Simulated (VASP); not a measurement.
Write the native input for VASP 6.6.1 that does the following.

| Quantity | Value |
| --- | --- |
| Task | relaxation of cell and atoms |
| Functional | PBEsol |
| Potentials or basis | VASP PAW PBE potentials, release 64 (Lu, Sb) |
| Cutoff | 600 eV |
| k mesh | 6 × 6 × 6 |
| Occupations | gaussian, width 0.02 eV |
| Spin | no spin polarisation |
| Dipole correction | no |
| Further INCAR settings | ALGO = Normal; EDIFF = 1e-06; IBRION = 2; EDIFFG = -0.005; NSW = 100; ISIF = 3 |

The structure of LuSb (zincblende type (invented)) lies in POSCAR:

```
LuSb
1.0
    0.0000000000      3.7989600000      3.7989600000
    3.7989600000      0.0000000000      3.7989600000
    3.7989600000      3.7989600000      0.0000000000
Lu Sb
1 1
Direct
    0.0000000000      0.0000000000      0.0000000000
    0.7500000000      0.7500000000      0.7500000000
```

These files were run (other wordings do the same):

INCAR

```
SYSTEM = LuSb
  PREC = Accurate
  ENCUT = 600
  EDIFF = 1E-6
  ISMEAR = 0
  SIGMA = 0.02
  LREAL = .False.
  LASPH = .True.
  NELM = 100
  ALGO = Normal
  ISIF = 3
  LWAVE = .False.
  LCHARG = .False.
  GGA = PS
  IBRION = 2
  NSW = 100
  EDIFFG = -0.005
```

KPOINTS

```
regular mesh
0
Gamma
  6 6 6
  0 0 0
```

Potentials or basis: VASP PAW PBE potentials, release 64 (Lu, Sb).

The run is started by

```sh
$ cat potpaw_PBE.64/Lu/POTCAR potpaw_PBE.64/Sb/POTCAR > POTCAR
$ mpirun -np 1 vasp_std > vasp.out
```

Results of the run:

```yaml
Relaxed_volume: 38.51 Å³/atom
Relaxed_cell: a = 4.776 Å, b = 4.776 Å, c = 4.776 Å, α = 60.00°, β = 60.00°, γ = 60.00°
Space_group_after_relaxing_to_0.05_Å: F-43m (No. 216)
Energy_gained_by_relaxing: 497.9 meV/atom
Ionic_steps: 36
Pressure_after_relaxing: 0.0 GPa
Band_gap_on_the_k_mesh: 1.44 eV, direct
```

Caveat: the volume moved by over 15 % at a fixed basis, so the end points are rough; the PAW data sets were made with another functional, which shifts forces and pressure a little; spin-orbit coupling is left out, which moves the levels of the heavy elements.

It took 12 min on 1 thread of Intel(R) Xeon(R) 6975P-C (Granite Rapids), on a shared host, peak memory 0.41 GiB.
